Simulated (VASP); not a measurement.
CsCl (CsCl type) is relaxed at rising pressure, each step from the one before. Symmetry mostly holds the structure type, and other phases were not tried. The mesh follows the cell, and a change of mesh leaves a small step in the series.

```yaml
crystal:
  lattice:
    - [4.07301, 0.00000, 0.00000]
    - [0.00000, 4.07301, 0.00000]
    - [0.00000, 0.00000, 4.07301]
  atoms:
    - { symbol: Cs, position: [0.00000, 0.00000, 0.00000] }
    - { symbol: Cl, position: [0.50000, 0.50000, 0.50000] }
```

All values below come from PBEsol GGA, VASP's PBE PAW potentials (set 64) (plane waves; VASP). Run with 500 eV cut-off, 7×7×7 Γ-centred mesh, Gaussian smearing of 0.050 eV, potentials Cs_sv Cl.

Unless said otherwise, spin-orbit coupling is left out, though it shifts the bands of the heavy elements here.

```
P (GPa)  V (Å³/atom)  H − H(0) (eV/atom)  space group  gap on the mesh (eV)  k-mesh
-------  -----------  ------------------  -----------  --------------------  ------
0              33.78               0.000        Pm-3m                  5.21   7×7×7
5              28.49               0.959        Pm-3m                  4.88   7×7×7
10             25.87               1.804        Pm-3m                  4.58   7×7×7
20             22.90               3.317        Pm-3m                  4.05   7×7×7
30             21.07               4.686        Pm-3m                  3.57   8×8×8
45             19.21               6.566        Pm-3m                  2.93   8×8×8
```

Pressures at which the relaxation failed are left out.
